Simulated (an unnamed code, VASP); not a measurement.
# BiMoO3 in two plane-wave programs

One calculation is typed for both programs; each brings its own data sets. How far apart do they land? The cell is generated by rule, not measured, and may not be a known phase. The cell is taken from a series of runs on this material, whose earlier steps may have relaxed, scaled, displaced or heated it; both programs get it as it stands.

Calculated with the unnamed code; plane waves, with VASP 6.6.1 beside it; LDA.

The structure was built from a prototype and need not be the compound's stable phase.

**1. The structure**

Symmetry: Pm-3m, No. 221, cubic system. The conventional cell has a = 4.405 Å, b = 4.405 Å, c = 4.405 Å, α = 90.00°, β = 90.00°, γ = 90.00°. Nearest to Bi lie 12 O at 3.12 Å. Nearest to Mo lie 6 O at 2.20 Å. Nearest to O lie 2 Mo at 2.20 Å. Farther neighbours and most contacts between anions are not listed.

**2. VASP: relaxation of cell and atoms, LDA**

The relaxed volume is the usual yardstick between codes: in a stiff, nearly cubic crystal its relative difference is about their pressure difference at one cell divided by the bulk modulus.

Lines of VASP's logs that name or quote its potential files are left out.

File INCAR:

```
SYSTEM = BiMoO3
PREC = Accurate
ENCUT = 600
EDIFF = 1E-7
ISMEAR = -1
SIGMA = 0.02
LREAL = .FALSE.
LASPH = .TRUE.
NELM = 100
ALGO = Normal
ISIF = 3
LWAVE = .FALSE.
LCHARG = .FALSE.
IBRION = 2
NSW = 100
EDIFFG = -0.01
```

File POSCAR:

```
BiMoO3
1.0
    4.4055000000      0.0000000000      0.0000000000
    0.0000000000      4.4055000000      0.0000000000
    0.0000000000      0.0000000000      4.4055000000
Bi Mo O
1 1 3
Direct
    0.0000000000      0.0000000000      0.0000000000
    0.5000000000      0.5000000000      0.5000000000
    0.5000000000      0.5000000000      0.0000000000
    0.5000000000      0.0000000000      0.5000000000
    0.0000000000      0.5000000000      0.5000000000
```

File KPOINTS:

```
Automatic mesh
0
G
  6 6 6
  0 0 0
```

PAW data sets: Bi_d, Mo_sv and O (LDA family, release 64).

Command:

```sh
$ mpirun -np 1 vasp_std > vasp.out
```

Numbers of over 12 decimals in the logs are rounded to 6 here.

The log of the run:

```text
[banner, memory and clock lines left out]
POSCAR found type information on POSCAR BiMoO
 POSCAR found :  3 types and       5 ions
 LDA part: xc-table for (Slater(with rela. corr.)+CA(PZ))
 , standard interpolation
 POSCAR, INCAR and KPOINTS ok, starting setup
 FFT: planning ... GRIDC
 FFT: planning ... GRID_SOFT
 FFT: planning ... GRID
 WAVECAR not read
 entering main loop
N       E                     dE             d eps       ncg     rms          rms(c)
DAV:   1     0.604816618766E+03    0.60482E+03   -0.27174E+04  1136   0.201E+03
DAV:   2     0.255727495829E+02   -0.57924E+03   -0.56066E+03  1232   0.548E+02
DAV:   3    -0.431961224700E+02   -0.68769E+02   -0.66595E+02  1424   0.183E+02
DAV:   4    -0.459415180803E+02   -0.27454E+01   -0.26170E+01  1292   0.374E+01
DAV:   5    -0.460806033428E+02   -0.13909E+00   -0.13333E+00  1624   0.756E+00    0.242E+01
DAV:   6    -0.456994240607E+02    0.38118E+00   -0.11800E+02  1380   0.483E+01    0.317E+01
DAV:   7    -0.371350696056E+02    0.85644E+01   -0.49272E+01  1320   0.382E+01    0.444E+00
DAV:   8    -0.371147723838E+02    0.20297E-01   -0.43146E+00  1300   0.101E+01    0.198E+00
DAV:   9    -0.370476815251E+02    0.67091E-01   -0.49563E-01  1416   0.371E+00    0.111E+00
DAV:  10    -0.370377792313E+02    0.99023E-02   -0.75013E-02  1428   0.147E+00    0.454E-01
DAV:  11    -0.370371672596E+02    0.61197E-03   -0.15224E-02  1356   0.695E-01    0.260E-01
DAV:  12    -0.370366937592E+02    0.47350E-03   -0.14149E-02  1356   0.550E-01    0.254E-01
DAV:  13    -0.370358835710E+02    0.81019E-03   -0.39012E-03  1316   0.335E-01    0.579E-02
DAV:  14    -0.370358431680E+02    0.40403E-04   -0.19866E-04  1340   0.869E-02    0.569E-03
DAV:  15    -0.370358437012E+02   -0.53315E-06   -0.11032E-05  1420   0.144E-02    0.397E-03
DAV:  16    -0.370358435690E+02    0.13221E-06   -0.12603E-06  1200   0.580E-03    0.105E-03
DAV:  17    -0.370358435592E+02    0.97380E-08   -0.66871E-08   768   0.195E-03
   1 F= -.37035844E+02 E0= -.37029913E+02  d E =-.370358E+02
[...]
2 F= -.36592021E+02 E0= -.36587926E+02  d E =0.443822E+00
[...]
3 F= -.40503030E+02 E0= -.40497652E+02  d E =-.346719E+01
[...]
4 F= -.40514313E+02 E0= -.40509040E+02  d E =-.347847E+01
[...]
5 F= -.40515438E+02 E0= -.40510227E+02  d E =-.347959E+01
[...]
6 F= -.40515384E+02 E0= -.40510144E+02  d E =0.539633E-04
       N       E                     dE             d eps       ncg     rms          rms(c)
DAV:   1    -0.405174734882E+02   -0.20897E-02   -0.43616E-02  1152   0.229E+00    0.401E-01
DAV:   2    -0.405170771940E+02    0.39629E-03   -0.85566E-03  1136   0.793E-01    0.267E-01
DAV:   3    -0.405156340490E+02    0.14431E-02   -0.28974E-03  1136   0.450E-01    0.105E-01
DAV:   4    -0.405155287655E+02    0.10528E-03   -0.52162E-04  1136   0.239E-01    0.166E-02
DAV:   5    -0.405155283152E+02    0.45022E-06   -0.30589E-05  1488   0.405E-02    0.919E-03
DAV:   6    -0.405155284122E+02   -0.96918E-07   -0.25083E-06  1140   0.116E-02    0.403E-03
DAV:   7    -0.405155284441E+02   -0.31942E-07   -0.17636E-07   836   0.332E-03
   7 F= -.40515528E+02 E0= -.40510304E+02  d E =-.905456E-04
[... lines that VASP prints between these steps are left out, but for these:]
 ZBRENT: interpolating
 ZBRENT: interpolating
 ZBRENT: accuracy reached
 reached required accuracy - stopping structural energy minimisation
```

From OUTCAR (step 2):

```text
 ion  position               nearest neighbor table
   1  0.000  0.000  0.000-
   2  0.500  0.500  0.500-   3 2.20   4 2.20   5 2.20   3 2.20   4 2.20   5 2.20
   3  0.500  0.500  0.000-   2 2.20   2 2.20
   4  0.500  0.000  0.500-   2 2.20   2 2.20
   5  0.000  0.500  0.500-   2 2.20   2 2.20

----------------------------------------------------------------------------------------

  volume of cell :      85.5038

  direct lattice vectors                    reciprocal lattice vectors
     4.405500000  0.000000000  0.000000000     0.226988991  0.000000000  0.000000000
     0.000000000  4.405500000  0.000000000     0.000000000  0.226988991  0.000000000
     0.000000000  0.000000000  4.405500000     0.000000000  0.000000000  0.226988991

 Following reciprocal coordinates:
            Coordinates               Weight
  0.000000  0.000000  0.000000      1.000000
  0.166667  0.000000  0.000000      6.000000
  0.333333  0.000000  0.000000      6.000000
  0.500000  0.000000  0.000000      3.000000
  0.166667  0.166667  0.000000     12.000000
  0.333333  0.166667  0.000000     24.000000
  0.500000  0.166667  0.000000     12.000000
  0.333333  0.333333  0.000000     12.000000
  0.500000  0.333333  0.000000     12.000000
  0.500000  0.500000  0.000000      3.000000
  0.166667  0.166667  0.166667      8.000000
  0.333333  0.166667  0.166667     24.000000
  0.500000  0.166667  0.166667     12.000000
  0.333333  0.333333  0.166667     24.000000
  0.500000  0.333333  0.166667     24.000000
  0.500000  0.500000  0.166667      6.000000
  0.333333  0.333333  0.333333      8.000000
  0.500000  0.333333  0.333333     12.000000
  0.500000  0.500000  0.333333      6.000000
  0.500000  0.500000  0.500000      1.000000
[...]
19       4.2677      2.00000
     20       5.4373      2.00000
     21       5.4537      2.00000
     22       5.6020      2.00000
     23       8.7652      2.00000
     24      10.1501      0.00820
     25      10.2556      0.00004
     26      10.8400      0.00000
     27      11.4616      0.00000
     28      11.8650      0.00000

 k-point    14 :       0.3333    0.3333    0.1667
  band No.  band energies     occupation
      1     -52.4495      2.00000
      2     -26.8893      2.00000
      3     -26.8888      2.00000
      4     -26.8435      2.00000
      5     -14.3024      2.00000
      6     -14.2791      2.00000
      7     -14.2786      2.00000
      8     -14.2708      2.00000
      9     -14.2511      2.00000
     10      -9.9191      2.00000
     11      -9.3904      2.00000
     12      -9.2827      2.00000
     13      -2.2673      2.00000
     14       1.9079      2.00000
     15       2.1707      2.00000
     16       2.3545      2.00000
     17       2.6025      2.00000
     18       3.8026      2.00000
     19       4.2784      2.00000
     20       5.1775      2.00000
     21       5.3394      2.00000
     22       6.0372      2.00000
     23       9.2165      2.00000
     24      10.0854      0.18915
     25      10.4924      0.00000
     26      11.2028      0.00000
     27      11.5836      0.00000
     28      11.7168      0.00000

 k-point    15 :       0.5000    0.3333    0.1667
  band No.  band energies     occupation
      1     -52.4491      2.00000
      2     -26.9107      2.00000
      3     -26.8880      2.00000
      4     -26.8426      2.00000
      5     -14.3127      2.00000
      6     -14.2840      2.00000
      7     -14.2779      2.00000
      8     -14.2681      2.00000
      9     -14.2409      2.00000
     10      -9.8224      2.00000
     11      -9.3183      2.00000
     12      -9.1162      2.00000
     13      -2.3434      2.00000
     14       1.4215      2.00000
     15       2.0173      2.00000
     16       2.1716      2.00000
     17       2.5324      2.00000
     18       3.7706      2.00000
     19       3.9530      2.00000
     20       5.0943      2.00000
     21       5.2847      2.00000
     22       6.1972      2.00000
     23       9.6588      2.00000
     24      10.0337      1.16090
     25      10.8310      0.00000
     26      11.2121      0.00000
     27      11.7559      0.00000
     28      11.7833      0.00000

 k-point    16 :       0.5000    0.5000    0.1667
  band No.  band energies     occupation
      1     -52.4488      2.00000
      2     -26.9096      2.00000
      3     -26.9096      2.00000
      4     -26.8417      2.00000
      5     -14.3252      2.00000
      6     -14.2833      2.00000
      7     -14.2833      2.00000
      8     -14.2643      2.00000
      9     -14.2317      2.00000
     10      -9.7450      2.00000
     11      -9.0816      2.00000
     12      -9.0816      2.00000
     13      -2.3969      2.00000
     14       1.3349      2.00000
     15       1.6196      2.00000
     16       2.1666      2.00000
     17       2.1666      2.00000
     18       3.2252      2.00000
     19       3.9568      2.00000
     20       5.1175      2.00000
     21       5.1175      2.00000
     22       6.4660      2.00000
     23      10.2631      0.00003
     24      10.2631      0.00003
     25      10.5475      0.00000
     26      11.6643      0.00000
     27      11.6643      0.00000
     28      11.9833      0.00000

------------------------ aborting loop because EDIFF is reached ----------------------------------------

  FORCE on cell =-STRESS in cart. coord.  units (eV):
  Direction    XX          YY          ZZ          XY          YZ          ZX
  --------------------------------------------------------------------------------------
  augment   187.63707   187.63707   187.63707     0.00000     0.00000     0.00000
  -------------------------------------------------------------------------------------
  Total       -0.0063930     -0.0063930     -0.0063930     -0.0000000     -0.0000000      0.0000000
  in kB       -0.1655348     -0.1655348     -0.1655348     -0.0000000     -0.0000000      0.0000000
  external PRESSURE =      -0.1655348 kB  Pullay stress =       0.0000000 kB

 VOLUME and BASIS-vectors are now :
 -----------------------------------------------------------------------------
  energy-cutoff  :      600.00
  volume of cell :       61.88
      direct lattice vectors                 reciprocal lattice vectors
     3.955264866 -0.000000000  0.000000000     0.252827569 -0.000000000 -0.000000000
     0.000000000  3.955264866 -0.000000000     0.000000000  0.252827569 -0.000000000
     0.000000000  0.000000000  3.955264866    -0.000000000  0.000000000  0.252827569

 POSITION                                       TOTAL-FORCE (eV/Angst)
 -----------------------------------------------------------------------------------
      0.00000      0.00000      0.00000        -0.000000     -0.000000      0.000000
      1.97763      1.97763      1.97763         0.000000      0.000000      0.000000
      1.97763      1.97763     -0.00000        -0.000000     -0.000000      0.000000
      1.97763      0.00000      1.97763        -0.000000      0.000000      0.000000
      0.00000      1.97763      1.97763         0.000000      0.000000      0.000000
 -----------------------------------------------------------------------------------
    total drift:                                0.000000      0.000000      0.000000

  FREE ENERGIE OF THE ION-ELECTRON SYSTEM (eV)
  ---------------------------------------------------
  free  energy   TOTEN  =       -40.5155284441 eV

  energy  without entropy=      -40.5050797648  energy(sigma->0) =      -40.51030410

 reached required accuracy - stopping structural energy minimisation

[... 4 further parts left out ...]
```

This run has no spin polarisation, so a moment on Mo, if there is one, isn't seen. Its electron count is odd, so without a moment it is a metal by construction.

(Continued in part 2 of 2.)

[Lines on the potential files, build, host, timing and source positions are cut from VASP's logs without a mark.]

[Logs are printed without paths, hosts, clocks, repeated set-up lines and the standing remarks that a program may print on its own settings, such as how far it seeks lower states.]

[Hosts, paths, dates, database ids (printed as entryN), source tags and the programs' standing remarks are cut or masked in the printed files.]

[VASP runs that did not converge can be left out without a line of their own.]
